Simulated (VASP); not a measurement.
# SnCl2 (P6mm) in VASP: notebook

SnCl2 is run at these levels: PBE; tasks: single point.

Program: VASP 6.6.1. These are calculated values, not measurements. Logs are shortened: lines on timing, memory, paths and dates and some standing lists are left out, and cuts for length are marked.

### 1 The cell of the first run

It takes space group P6mm (No. 183, hexagonal). The conventional cell has a = 5.574 Å, b = 5.574 Å, c = 3.742 Å, α = 90.00°, β = 90.00°, γ = 120.00°. Within 4.9 Å of Sn (site symmetry 6mm) lie 12 Cl at 3.71 to 3.74 Å and 2 Sn at 3.74 Å. Within 4.2 Å of Cl (site symmetry 3m) lie 5 Cl at 3.22 to 3.74 Å and 6 Sn at 3.71 to 3.74 Å.

The cell was built from a structure type or drawn by symmetry, and may not be a known phase.

### 2 Single point, PBE

INCAR reads:

```
SYSTEM = SnCl2
  PREC = Accurate
  ENCUT = 500
  EDIFF = 1E-6
  ISMEAR = 0
  SIGMA = 0.1
  LREAL = .FALSE.
  LASPH = .TRUE.
  NELM = 120
  ALGO = Normal
  ISIF = 2
  LWAVE = .FALSE.
  LCHARG = .FALSE.
  GGA = PE
  NBANDS = 21
  GGA_COMPAT = .FALSE.
```

KPOINTS reads:

```
Automatic mesh
0
G
  6 6 4
  0 0 0
```

POSCAR reads:

```
SnCl2
1.0
    5.5736633300      0.0000000000      0.0000000000
   -2.7868316700      4.8269340400      0.0000000000
    0.0000000000      0.0000000000      3.7424206000
Sn Cl
1 2
Direct
    0.0000000000      0.0000000000      0.8899393200
    0.3333333300      0.6666666700      0.3989410300
    0.6666666700      0.3333333300      0.3989410300
```

Potentials or basis: VASP PAW PBE potentials, release 64 (Sn_d, Cl).

Run with:

```
$ cat potpaw_PBE.64/Sn_d/POTCAR potpaw_PBE.64/Cl/POTCAR > POTCAR
$ mpirun -np 1 vasp_std > vasp.out
```

OUTCAR:

```text
SYSTEM = SnCl2
   PREC = Accurate
   ENCUT = 500
   EDIFF = 1E-6
   ISMEAR = 0
   LREAL = .FALSE.
   LASPH = .TRUE.
   NELM = 120
   ISIF = 2
   GGA = PE

 ion  position               nearest neighbor table
   1  0.000  0.000  0.890-
   2  0.333  0.667  0.399-
   3  0.667  0.333  0.399-

  LATTYP: Found a hexagonal cell.
 ALAT       =     5.5736633300
 C/A-ratio  =     0.6714471934

  Lattice vectors:

 A1 = (   5.5736633300,   0.0000000000,   0.0000000000)
 A2 = (  -2.7868316700,   4.8269340400,   0.0000000000)
 A3 = (   0.0000000000,   0.0000000000,   3.7424206000)

Analysis of symmetry for initial positions (statically):
=====================================================================
 Subroutine PRICEL returns:
 Original cell was already a primitive cell.

 Routine SETGRP: Setting up the symmetry group for a
 hexagonal supercell.

 Subroutine GETGRP returns: Found 12 space group operations
 (whereof 12 operations were pure point group operations)
 out of a pool of 24 trial point group operations.

The static configuration has the point symmetry C_6v.

Analysis of symmetry for dynamics (positions and initial velocities):
=====================================================================
 Subroutine PRICEL returns:
 Original cell was already a primitive cell.

 Routine SETGRP: Setting up the symmetry group for a
 hexagonal supercell.

 Subroutine GETGRP returns: Found 12 space group operations
 (whereof 12 operations were pure point group operations)
 out of a pool of 24 trial point group operations.

The dynamic configuration has the point symmetry C_6v.

 Subroutine INISYM returns: Found 12 space group operations
 (whereof 12 operations are pure point group operations),
 and found     1 'primitive' translations

----------------------------------------------------------------------------------------

                                     Primitive cell

  volume of cell :     100.6850

  direct lattice vectors                    reciprocal lattice vectors
     5.573663330  0.000000000  0.000000000     0.179415214  0.103585422  0.000000000
    -2.786831670  4.826934040  0.000000000     0.000000000  0.207170844  0.000000000
     0.000000000  0.000000000  3.742420600     0.000000000  0.000000000  0.267206738

  length of vectors
     5.573663330  5.573663336  3.742420600     0.207170844  0.207170844  0.267206738

[... 75 lines left out ...]
   LASPH  =      T    aspherical Exc in radial PAW
   ENCUT  =  500.0 eV  36.75 Ry    6.06 a.u.  10.16 10.16  6.82*2*pi/ulx,y,z
   NELM   =    120;   NELMIN=  2; NELMDL= -5     # of ELM steps
   EDIFF  = 0.1E-05   stopping-criterion for ELM
   LREAL  =      F    real-space projection
   EDIFFG = 0.1E-04   stopping-criterion for IOM
   NSW    =      0    number of steps for IOM
   IBRION =     -1    ionic relax: 0-MD 1-quasi-New 2-CG
   NFREE  =      0    steps in history (QN), initial steepest desc. (CG)
   ISIF   =      2    stress and relaxation
   ISYM   =      2    0-nonsym 1-usesym 2-fastsym
   POTIM  = 0.5000    time-step for ionic-motion
   TEBEG  =    0.0;   TEEND  =   0.0 temperature during run
   PSTRESS=    0.0 pullay stress
   NELECT =      28.0000    total number of electrons
   NUPDOWN=      -1.0000    fix difference up-down
   EMIN   =  10.00;   EMAX   =-10.00  energy-range for DOS
   EFERMI =   0.00;   METHOD = LEGACY
   ISMEAR =     0;   SIGMA  =   0.10  broadening in eV -4-tet -1-fermi 0-gaus
   EFERMI_NEDOS =   21; number of points for ismear=-14 and -15
   IALGO  =     38    algorithm
   IMIX   =      4    mixing-type and parameters
     AMIX     =   0.40;   BMIX     =  1.00
     AMIX_MAG =   1.60;   BMIX_MAG =  1.00
  volume/ion in A,a.u.               =      33.56       226.49
  Fermi-wavevector in a.u.,A,eV,Ry     =   1.068577  2.019318 15.535914  1.141857
  Thomas-Fermi vector in A             =   2.204230
   LORBIT       =      0    0 simple, 1 ext, 2 COOP (PROOUT), +10 PAW based schemes
   GGA     = PE    functional components
   LHFCALC =     F    Hartree Fock is set to
   AEXX    =    0.0000 exact exchange contribution
   IVDW    =     0    specifies the selected vdW correction
   LEPSILON=     F    determine dielectric tensor
   LRPA    =     F    only Hartree local field effects (RPA)
 non-spin polarized calculation
 Gauss-broadening in eV      SIGMA  =   0.10
  energy-cutoff  :      500.00
  volume of cell :      100.68
 maximum number of plane-waves:      2606
 NGX is ok and might be reduce to    42
   NGX = 21   NGY = 21   NGZ = 13

 number of electron      27.9999997 magnetization

 Free energy of the ion-electron system (eV)
  ---------------------------------------------------
  ext. energy  EPLUGINS =         0.00000000
  ---------------------------------------------------
  free energy    TOTEN  =        -7.80711826 eV

  energy without entropy =       -7.79860934  energy(sigma->0) =       -7.80286380

 E-fermi :   1.2986     XC(G=0):  -8.0827

 val. band max:        1.2598788800   @ k =   0.3333   0.3333   0.2500
 cond. band min:       1.3033218933   @ k =   0.1667   0.0000   0.5000
 fundamental gap:      0.0434430134
 Fermi energy:         1.2986440325

 k-point     1 :       0.0000    0.0000    0.0000
  band No.  band energies     occupation
      1     -21.3036      2.00000
      2     -21.2829      2.00000
      3     -21.2829      2.00000
      4     -21.2643      2.00000
      5     -21.2643      2.00000
      6     -12.3253      2.00000
[... 493 lines left out ...]
     20       9.7632      0.00000
     21      12.3092      0.00000

------------------------ aborting loop because EDIFF is reached ----------------------------------------

  FORCE on cell =-STRESS in cart. coord.  units (eV):
  Direction    XX          YY          ZZ          XY          YZ          ZX
  --------------------------------------------------------------------------------------
  -------------------------------------------------------------------------------------
  Total       -4.4146777     -4.4146777     -2.4501692      0.0000000     -0.0000000      0.0000000
  in kB      -70.2497683    -70.2497684    -38.9889889      0.0000001     -0.0000000      0.0000000
  external PRESSURE =     -59.8295086 kB  Pullay stress =       0.0000000 kB

 VOLUME and BASIS-vectors are now :
 -----------------------------------------------------------------------------
  energy-cutoff  :      500.00
  volume of cell :      100.68
      direct lattice vectors                 reciprocal lattice vectors
     5.573663330  0.000000000  0.000000000     0.179415214  0.103585422  0.000000000
    -2.786831670  4.826934040  0.000000000     0.000000000  0.207170844  0.000000000
     0.000000000  0.000000000  3.742420600     0.000000000  0.000000000  0.267206738

 POSITION                                       TOTAL-FORCE (eV/Angst)
 -----------------------------------------------------------------------------------
      0.00000      0.00000      3.33053        -0.000000     -0.000000     -0.059034
     -0.00000      3.21796      1.49301         0.000000     -0.000000      0.029517
      2.78683      1.60898      1.49301        -0.000000      0.000000      0.029517
 -----------------------------------------------------------------------------------
    total drift:                                0.000000      0.000000      0.000475

  FREE ENERGIE OF THE ION-ELECTRON SYSTEM (eV)
  ---------------------------------------------------
  free  energy   TOTEN  =        -7.8071182615 eV

  energy  without entropy=       -7.7986093355  energy(sigma->0) =       -7.80286380
```

Run time: 20 s. Hardware: 1 thread of Intel Xeon 6975P-C (Granite Rapids), shared host; peak memory 0.22 GiB.

Results:

| Property | Result |
| --- | --- |
| Free energy | -7.8071 eV |
| Pressure | -6.0 GPa |
| Largest force | 0.059 eV/Å |
| Band gap on the k mesh | zero (bands 14 and 15 overlap by 0.66 eV) |

Forces in eV/Å, atoms in the order of the input:
```
Sn   0.000  0.000 -0.059
Cl   0.000  0.000  0.030
Cl   0.000  0.000  0.030
```

Levels at points of the mesh, in eV from the Fermi level:
```csv
k point,band 12,band 13,band 14,band 15,band 16,band 17
"(0.00, 0.00, 0.00)",-1.41,-1.00,-0.25,2.22,2.22,4.01
"(0.50, 0.00, 0.00)",-0.71,-0.50,-0.32,1.32,2.00,3.72
"(0.00, 0.00, 0.50)",-1.34,-0.98,-0.63,-0.63,1.86,1.86
"(0.50, 0.00, 0.50)",-1.68,-0.74,-0.16,0.26,1.59,2.57
```

Caveat: the k points lie up to 0.42 Å⁻¹ apart, too coarse for converged energies and pressures of a metal; spin-orbit coupling is left out, which moves the levels of the heavy elements.

### 3 Single point, PBE

This run uses another cell than the first one.

INCAR reads:

```
ALGO = Normal
EDIFF = 1E-6
ENCUT = 500
GGA = PE
GGA_COMPAT = F
ISIF = 2
ISMEAR = 0
LASPH = T
LCHARG = T
LELF = T
LREAL = F
LVHAR = T
LWAVE = F
NBANDS = 21
NELM = 120
PREC = Accurate
SIGMA = 0.02
```

KPOINTS reads:

```
k-points
0
Gamma
  6 6 4
```

POSCAR reads:

```
SnCl2
1.0
    5.1917545774      0.0000000000      0.0000000000
   -2.5958772887      4.4961913543      0.0000000000
    0.0000000000      0.0000000000      7.0630267993
Sn Cl
1 2
Direct
    0.0000000000      0.0000000000      0.5593106151
    0.3333333333      0.6666666667      0.5642553824
    0.6666666667      0.3333333333      0.5642553824
```

Potentials or basis: VASP PAW PBE potentials, release 64 (Sn_d, Cl).

Run with:

```
$ cat potpaw_PBE.64/Sn_d/POTCAR potpaw_PBE.64/Cl/POTCAR > POTCAR
$ mpirun -np 1 vasp_std > vasp.out
```

Wall time 35 s (1 thread of Intel Xeon 6975P-C (Granite Rapids), shared host); peak memory 0.29 GiB.

Results (log left out):

```
Free energy            : -9.0591 eV
Pressure               : 0.0 GPa
Largest force          : 0.004 eV/Å
Band gap on the k mesh : 1.17 eV
```

Forces in eV/Å, atoms in the order of the input:
```
Sn   0.000  0.000  0.004
Cl   0.000  0.000 -0.002
Cl   0.000  0.000 -0.002
```

Levels at points of the mesh, in eV from the valence-band top:
| k point | band 11 | band 12 | band 13 | band 14 | band 15 | band 16 | band 17 | band 18 |
| --- | --- | --- | --- | --- | --- | --- | --- | --- |
| (0.00, 0.00, 0.00) | -2.55 | -1.98 | -1.98 | -0.88 | 2.18 | 4.15 | 4.60 | 4.60 |
| (0.50, 0.00, 0.00) | -1.46 | -1.37 | -0.82 | -0.30 | 1.47 | 3.49 | 4.18 | 5.87 |
| (0.00, 0.00, 0.50) | -2.58 | -1.98 | -1.98 | -0.88 | 2.01 | 4.61 | 4.61 | 5.66 |
| (0.50, 0.00, 0.50) | -1.47 | -1.37 | -0.82 | -0.30 | 1.36 | 3.55 | 4.19 | 6.41 |

Caveat: spin-orbit coupling is left out, which moves the levels of the heavy elements.
